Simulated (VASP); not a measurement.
A convergence study with VASP on TaC (rock salt): one setting is varied, all else stays as given below, so the limit is that of these other settings. Each run relaxes cell and ions from the cell shown. The basis is that of the starting cell, so low cut-offs carry a Pulay error.

```
CELL_PARAMETERS angstrom
      0.00000     2.23000     2.23000
      2.23000     0.00000     2.23000
      2.23000     2.23000     0.00000
ATOMIC_POSITIONS crystal
  Ta 0.00000 0.00000 0.00000
  C  0.50000 0.50000 0.50000
```

These are PBEsol GGA, VASP's PBE PAW potentials (set 64) (plane waves; VASP) values and carry that method's errors. The tightest run used: 800 eV cut-off, 12×12×12 Γ-centred mesh, first-order Methfessel-Paxton smearing of 0.10 eV, potentials Ta_pv C.

| setting | relaxed volume (Å³/atom) | E (eV/atom) | plane waves |
|---|---|---|---|
| ENCUT = 250 | 10.548 | -11.8011 | 210 |
| ENCUT = 300 | 10.748 | -11.7747 | 274 |
| ENCUT = 350 | 10.869 | -11.7640 | 343 |
| ENCUT = 400 | 10.938 | -11.7624 | 419 |

Question: These are the cheaper rows. Estimate the results at ENCUT = 800, and how far the last row shown lies from them.

Answer: 
```
quantity                  tightest run  last row shown is off by
------------------------  ------------  ------------------------
relaxed volume (Å³/atom)        10.967                    -0.029
E (eV/atom)                   -11.7616                   -0.0008
```

The compound is TaC in the rock salt structure. The electron count is odd and the run is not spin-polarised, which forces a metal.
